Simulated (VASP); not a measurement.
# BiRh (F-43m) in VASP: further runs

The runs below take BiRh through single point, with r2SCAN.

All numbers are computed with VASP 6.6.1; they aren't measurements. Logs are shortened: lines on timing, memory, paths and dates and some standing lists are left out, and cuts for length are marked.

## (1) The cell of the first run

Symmetry: F-43m, No. 216, cubic system. Conventional cell: a = 6.125 Å, b = 6.125 Å, c = 6.125 Å, α = 90.00°, β = 90.00°, γ = 90.00°. Within 3.5 Å of Rh (site symmetry -43m) lie 4 Bi at 2.65 Å. Within 3.5 Å of Bi (site symmetry -43m) lie 4 Rh at 2.65 Å.

## (2) Single point, r2SCAN (28.72 Å³/atom)

File POSCAR:

```
BiRh
1.0
    0.0000000000      3.0625670918      3.0625670918
    3.0625670918      0.0000000000      3.0625670918
    3.0625670918      3.0625670918      0.0000000000
Rh Bi
1 1
Direct
    0.0000000000      0.0000000000      0.0000000000
    0.2500000000      0.2500000000      0.2500000000
```

File INCAR.step1:

```
SYSTEM = BiRh
ALGO     = Normal         ! electronic algorithm
EDIFF    = 1E-5           ! SCF threshold, eV
ENCUT    = 550            ! plane-wave cutoff, eV
GGA      = PE             ! functional
GGA_COMPAT= .False.      
ISMEAR   = 0              ! smearing method
LASPH    = .True.         ! aspherical terms in the spheres
LCHARG   = .False.        ! write CHGCAR
LREAL    = .False.        ! projectors in reciprocal space
LWAVE    = .True.         ! write WAVECAR
NBANDS   = 22             ! bands
NELM     = 120            ! most SCF steps
PREC     = Accurate       ! precision mode
SIGMA    = 0.05           ! smearing width, eV
```

File INCAR.step2:

```
SYSTEM = BiRh
ALGO     = Normal         ! electronic algorithm
EDIFF    = 1E-6           ! SCF threshold, eV
ENCUT    = 550            ! plane-wave cutoff, eV
GGA_COMPAT= .False.      
ISIF     = 2              ! what is computed and relaxed
ISMEAR   = 0              ! smearing method
ISTART   = 1            
LASPH    = .True.         ! aspherical terms in the spheres
LCHARG   = .False.        ! write CHGCAR
LMIXTAU  = .True.       
LREAL    = .False.        ! projectors in reciprocal space
LWAVE    = .False.        ! write WAVECAR
METAGGA  = R2SCAN         ! meta-GGA
NBANDS   = 22             ! bands
NELM     = 120            ! most SCF steps
PREC     = Accurate       ! precision mode
SIGMA    = 0.05           ! smearing width, eV
```

File KPOINTS:

```
k-points
0
Gamma
  10 10 10
  0 0 0
```

Potentials or basis: VASP PAW PBE potentials, release 64 (Rh_pv, Bi_d).

Command:

```sh
cat potpaw_PBE.64/Rh_pv/POTCAR potpaw_PBE.64/Bi_d/POTCAR > POTCAR
cp INCAR.step1 INCAR
mpirun -np 1 vasp_std > vasp.out
cp INCAR.step2 INCAR
mpirun -np 1 vasp_std > vasp.out
```

OUTCAR:

```text
SYSTEM = BiRh
   EDIFF = 1E-6
   ENCUT = 550
   ISIF = 2
   ISMEAR = 0
   ISTART = 1
   LASPH = .True.
   LREAL = .False.
   METAGGA = R2SCAN
   NELM = 120
   PREC = Accurate

 ion  position               nearest neighbor table
   1  0.000  0.000  0.000-   2 2.65   2 2.65   2 2.65   2 2.65
   2  0.250  0.250  0.250-   1 2.65   1 2.65   1 2.65   1 2.65

  LATTYP: Found a face centered cubic cell.
 ALAT       =     6.1251341836

  Lattice vectors:

 A1 = (   0.0000000000,   3.0625670918,   3.0625670918)
 A2 = (   3.0625670918,   0.0000000000,   3.0625670918)
 A3 = (   3.0625670918,   3.0625670918,   0.0000000000)

Analysis of symmetry for initial positions (statically):
=====================================================================
 Subroutine PRICEL returns:
 Original cell was already a primitive cell.

 Routine SETGRP: Setting up the symmetry group for a
 face centered cubic supercell.

 Subroutine GETGRP returns: Found 24 space group operations
 (whereof 24 operations were pure point group operations)
 out of a pool of 48 trial point group operations.

The static configuration has the point symmetry T_d .

Analysis of symmetry for dynamics (positions and initial velocities):
=====================================================================
 Subroutine PRICEL returns:
 Original cell was already a primitive cell.

 Routine SETGRP: Setting up the symmetry group for a
 face centered cubic supercell.

 Subroutine GETGRP returns: Found 24 space group operations
 (whereof 24 operations were pure point group operations)
 out of a pool of 48 trial point group operations.

The dynamic configuration has the point symmetry T_d .

 Subroutine INISYM returns: Found 24 space group operations
 (whereof 24 operations are pure point group operations),
 and found     1 'primitive' translations

----------------------------------------------------------------------------------------

                                     Primitive cell

  volume of cell :      57.4496

  direct lattice vectors                    reciprocal lattice vectors
     0.000000000  3.062567092  3.062567092    -0.163261729  0.163261729  0.163261729
     3.062567092  0.000000000  3.062567092     0.163261729 -0.163261729  0.163261729
     3.062567092  3.062567092  0.000000000     0.163261729  0.163261729 -0.163261729

  length of vectors
     4.331123917  4.331123917  4.331123917     0.282777610  0.282777610  0.282777610

  position of ions in fractional coordinates (direct lattice)
     0.000000000  0.000000000  0.000000000
     0.250000000  0.250000000  0.250000000

  ion indices of the primitive-cell ions
[... 69 lines left out ...]
   ISPIN  =      1    spin polarized calculation?
   LNONCOLLINEAR =      F non collinear calculations
   LSORBIT =      F    spin-orbit coupling
   LASPH  =      T    aspherical Exc in radial PAW
   ENCUT  =  550.0 eV  40.42 Ry    6.36 a.u.   8.28  8.28  8.28*2*pi/ulx,y,z
   NELM   =    120;   NELMIN=  2; NELMDL=  0     # of ELM steps
   EDIFF  = 0.1E-05   stopping-criterion for ELM
   LREAL  =      F    real-space projection
   EDIFFG = 0.1E-04   stopping-criterion for IOM
   NSW    =      0    number of steps for IOM
   IBRION =     -1    ionic relax: 0-MD 1-quasi-New 2-CG
   NFREE  =      0    steps in history (QN), initial steepest desc. (CG)
   ISIF   =      2    stress and relaxation
   ISYM   =      2    0-nonsym 1-usesym 2-fastsym
   POTIM  = 0.5000    time-step for ionic-motion
   TEBEG  =    0.0;   TEEND  =   0.0 temperature during run
   PSTRESS=    0.0 pullay stress
   NELECT =      30.0000    total number of electrons
   NUPDOWN=      -1.0000    fix difference up-down
   EMIN   =  10.00;   EMAX   =-10.00  energy-range for DOS
   EFERMI =   0.00;   METHOD = LEGACY
   ISMEAR =     0;   SIGMA  =   0.05  broadening in eV -4-tet -1-fermi 0-gaus
   EFERMI_NEDOS =   21; number of points for ismear=-14 and -15
   IALGO  =     38    algorithm
   IMIX   =      4    mixing-type and parameters
     AMIX     =   0.40;   BMIX     =  1.00
     AMIX_MAG =   1.60;   BMIX_MAG =  1.00
  volume/ion in A,a.u.               =      28.72       193.84
  Fermi-wavevector in a.u.,A,eV,Ry     =   1.318316  2.491257 23.646354  1.737958
  Thomas-Fermi vector in A             =   2.448295
   LORBIT       =      0    0 simple, 1 ext, 2 COOP (PROOUT), +10 PAW based schemes
   METAGGA = R2SCAN    functional components
   LHFCALC =     F    Hartree Fock is set to
   AEXX    =    0.0000 exact exchange contribution
   IVDW    =     0    specifies the selected vdW correction
   LEPSILON=     F    determine dielectric tensor
   LRPA    =     F    only Hartree local field effects (RPA)
 non-spin polarized calculation
 Gauss-broadening in eV      SIGMA  =   0.05
  energy-cutoff  :      550.00
  volume of cell :       57.45
 maximum number of plane-waves:      1701
 NGX is ok and might be reduce to    36
   NGX = 17   NGY = 17   NGZ = 17

 number of electron      30.0000003 magnetization

 Free energy of the ion-electron system (eV)
  ---------------------------------------------------
  ext. energy  EPLUGINS =         0.00000000
  ---------------------------------------------------
  free energy    TOTEN  =       -82.02495777 eV

  energy without entropy =      -82.02121279  energy(sigma->0) =      -82.02308528

 E-fermi :   5.6886     XC(G=0): -10.5526

 val. band max:        5.6875099126   @ k =  -0.3000   0.3000   0.1000
 cond. band min:       5.6901474828   @ k =   0.5000   0.5000   0.0000
 fundamental gap:      0.0026375703
 Fermi energy:         5.6885725749

 k-point     1 :       0.0000    0.0000    0.0000
  band No.  band energies     occupation
      1     -41.5180      2.00000
      2     -41.5180      2.00000
      3     -41.5180      2.00000
      4     -17.6188      2.00000
      5     -17.6188      2.00000
      6     -17.6188      2.00000
[... 589 lines left out ...]
     21      16.7900      0.00000
     22      18.0995      0.00000

 [... further k-points ...]
[... 5 lines left out ...]
  --------------------------------------------------------------------------------------
  -------------------------------------------------------------------------------------
  Total       -0.9594815     -0.9594815     -0.9594815     -0.0000000     -0.0000000     -0.0000000
  in kB      -26.7584128    -26.7584128    -26.7584128     -0.0000000     -0.0000000     -0.0000000
  external PRESSURE =     -26.7584128 kB  Pullay stress =       0.0000000 kB

 VOLUME and BASIS-vectors are now :
 -----------------------------------------------------------------------------
  energy-cutoff  :      550.00
  volume of cell :       57.45
      direct lattice vectors                 reciprocal lattice vectors
     0.000000000  3.062567092  3.062567092    -0.163261729  0.163261729  0.163261729
     3.062567092  0.000000000  3.062567092     0.163261729 -0.163261729  0.163261729
     3.062567092  3.062567092  0.000000000     0.163261729  0.163261729 -0.163261729

 POSITION                                       TOTAL-FORCE (eV/Angst)
 -----------------------------------------------------------------------------------
      0.00000      0.00000      0.00000         0.000000      0.000000     -0.000000
      1.53128      1.53128      1.53128        -0.000000     -0.000000      0.000000
 -----------------------------------------------------------------------------------
    total drift:                               -0.000000     -0.000000      0.000000

  FREE ENERGIE OF THE ION-ELECTRON SYSTEM (eV)
  ---------------------------------------------------
  free  energy   TOTEN  =       -82.0249577688 eV

  energy  without entropy=      -82.0212127920  energy(sigma->0) =      -82.02308528
```

Wall time 2.6 min (1 thread of Intel Xeon (Emerald Rapids), shared host); peak memory 0.25 GiB.

Results:

| Quantity | Value |
| --- | --- |
| Free energy | -82.0250 eV |
| Pressure | -2.7 GPa |
| Band gap on the k mesh | zero (bands 15 and 16 overlap by 4.11 eV) |

Levels at points of the mesh, in eV from the Fermi level:
| k point | band 11 | band 12 | band 13 | band 14 | band 15 | band 16 | band 17 | band 18 | band 19 | band 20 |
| --- | --- | --- | --- | --- | --- | --- | --- | --- | --- | --- |
| (0.00, 0.00, 0.00) | -3.34 | -3.34 | -1.74 | -1.74 | 3.35 | 4.38 | 4.38 | 4.38 | 7.27 | 7.27 |
| (0.50, 0.00, 0.00) | -3.09 | -3.09 | -1.67 | -1.67 | -1.35 | 2.43 | 2.43 | 4.62 | 8.10 | 8.10 |
| (0.50, 0.50, 0.00) | -2.37 | -2.37 | -1.68 | -1.66 | -0.96 | 0.00 | 0.00 | 4.68 | 5.65 | 13.39 |

Caveat: the PAW data sets were made with another functional, which shifts forces and pressure a little; spin-orbit coupling is left out, which moves the levels of the heavy elements.

## (3) Single point, r2SCAN

This run uses another cell than the first one, of 28.42 Å³/atom.

File POSCAR:

```
BiRh
1.0
    0.0000000000      3.0515688789      3.0515688789
    3.0515688789      0.0000000000      3.0515688789
    3.0515688789      3.0515688789      0.0000000000
Rh Bi
1 1
Direct
    0.0000000000      0.0000000000      0.0000000000
    0.2500000000      0.2500000000      0.2500000000
```

File INCAR.step1:

```
ALGO = Normal ; EDIFF = 1E-5
ENCUT = 550 ; GGA = PE
GGA_COMPAT = False ; ISMEAR = 0
LASPH = True ; LCHARG = False
LREAL = False ; LWAVE = True
NBANDS = 22 ; NELM = 120
PREC = Accurate ; SIGMA = 0.05
```

File INCAR.step2:

```
ALGO = Normal ; EDIFF = 1E-6
ENCUT = 550 ; GGA_COMPAT = False
ISIF = 2 ; ISMEAR = 0
ISTART = 1 ; LASPH = True
LCHARG = True ; LELF = True
LMIXTAU = True ; LREAL = False
LVHAR = True ; LWAVE = False
METAGGA = R2SCAN ; NBANDS = 22
NELM = 120 ; PREC = Accurate
SIGMA = 0.05
```

File KPOINTS:

```
k-points
0
Gamma
  10 10 10
```

Potentials or basis: VASP PAW PBE potentials, release 64 (Rh_pv, Bi_d).

Command:

```sh
cat potpaw_PBE.64/Rh_pv/POTCAR potpaw_PBE.64/Bi_d/POTCAR > POTCAR
cp INCAR.step1 INCAR
mpirun -np 1 vasp_std > vasp.out
cp INCAR.step2 INCAR
mpirun -np 1 vasp_std > vasp.out
```

Wall time 4.9 min (1 thread of Intel Xeon 8481C, shared host); peak memory 0.25 GiB.

The run converged. Its results:

```
Free energy            : -82.0335 eV
Pressure               : -1.9 GPa
Band gap on the k mesh : zero (bands 15 and 16 overlap by 4.17 eV)
```

Levels at points of the mesh, in eV from the Fermi level:
| k point | band 12 | band 13 | band 14 | band 15 | band 16 | band 17 | band 18 | band 19 |
| --- | --- | --- | --- | --- | --- | --- | --- | --- |
| (0.00, 0.00, 0.00) | -3.38 | -1.76 | -1.76 | 3.40 | 4.44 | 4.44 | 4.44 | 7.31 |
| (0.50, 0.00, 0.00) | -3.13 | -1.70 | -1.70 | -1.37 | 2.46 | 2.46 | 4.67 | 8.14 |
| (0.50, 0.50, 0.00) | -2.40 | -1.71 | -1.68 | -0.96 | -0.01 | -0.01 | 4.72 | 5.68 |

Caveat: the PAW data sets were made with another functional, which shifts forces and pressure a little; spin-orbit coupling is left out, which moves the levels of the heavy elements.

(Continued in part 2 of 2.)

The gap in the log of VASP goes by the Fermi energy; the results here count the filled bands.